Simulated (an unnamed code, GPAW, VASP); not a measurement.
## FeCl4 (P1, 5 atoms in the cell) computed with different codes at matched settings

Self-consistent single point, at a second geometry (atoms moved at random). First geometry:

```
CELL_PARAMETERS angstrom
      3.83695    -4.60143     0.00000
      3.83695     4.60143     0.00000
      0.00000     0.00000     3.49635
ATOMIC_POSITIONS crystal
  Fe 0.50000 0.50000 0.50000
  Cl 0.73274 0.26726 0.50000
  Cl 0.26726 0.73274 0.50000
  Cl 0.28356 0.28356 0.00000
  Cl 0.71644 0.71644 0.00000
```
The runs started spin-polarised (each program seeds the moments in its own way) and ended ferromagnetic, with one Fe atom in the cell.

Second geometry:
```yaml
crystal:
  lattice:
    - [3.83695, -4.60143, 0.00000]
    - [3.83695, 4.60143, 0.00000]
    - [0.00000, 0.00000, 3.49635]
  atoms:
    - { symbol: Fe, position: [0.50616, 0.50026, 0.50496] }
    - { symbol: Cl, position: [0.72636, 0.27507, 0.48478] }
    - { symbol: Cl, position: [0.26950, 0.72038, 0.50516] }
    - { symbol: Cl, position: [0.28441, 0.29627, 0.00887] }
    - { symbol: Cl, position: [0.71357, 0.70802, 0.99623] }
```

Shared settings, as the unnamed code writes them: kpoints.mp_grid.grid = 3 3 5; scf.occupations.method = fermi_dirac; scf.occupations.width = 0.05 eV. Potentials and cutoffs stand in the table.

```tsv
code	model	ΔF from the first geometry (meV/atom)	pressure (GPa)	largest force (eV/Å)	size of the net moment (μB/atom)	cutoff
unnamed code	PBEsol, PAW files made with PBE	6.7	0.90	1.075	0.71	default
VASP	PBEsol, VASP's PBE PAW potentials (set 64)	7.2	0.46	1.103	0.71	300 eV
GPAW	PBEsol, GPAW PAW datasets PBEsol (made by gpaw-setup)	12.6	1.37	1.303	0.71	800 eV
```

Size of the force on each atom (eV/Å): Sizes of forces hide their directions.

```json
[
 {"code": "unnamed code", "Fe1": "0.834", "Cl2": "1.075", "Cl3": "0.470", "Cl4": "0.253", "Cl5": "0.145"},
 {"code": "VASP", "Fe1": "0.846", "Cl2": "1.103", "Cl3": "0.479", "Cl4": "0.252", "Cl5": "0.144"},
 {"code": "GPAW", "Fe1": "0.881", "Cl2": "1.303", "Cl3": "0.637", "Cl4": "0.258", "Cl5": "0.203"}
]
```

On the unnamed code's run: the program's own search went on from the first solution to a lower state.

The spread over the programs that give each value: ΔF from the first geometry within 5.9 meV/atom; pressure within 0.91 GPa; largest force within 0.228 eV/Å; size of the net moment within 0.00 μB/atom.

The unnamed code's pressure is given at a fixed set of plane waves, as the other plane-wave codes print theirs. In the force vectors, GPAW (by 0.201) lies more than 0.08 eV/Å from the median of the plane-wave programs.

The shared mesh is coarse (it stands for a supercell whose shortest vector is 17 Å), so the values are not converged in it.

VASP's run is marked for a possible Pulay error in its stress at this cutoff; no cutoff test was made.

The starting cell comes from a database of computed structures (which also holds hypothetical and non-ambient phases and stackings), without a prior relaxation at this level. For this run, on top of that: atoms moved at random.

Left out of this page: Quantum ESPRESSO and SIESTA (not drawn, or without a comparable value); FLEUR (stopped by limits of time or memory).

Keys are those of the unnamed code.
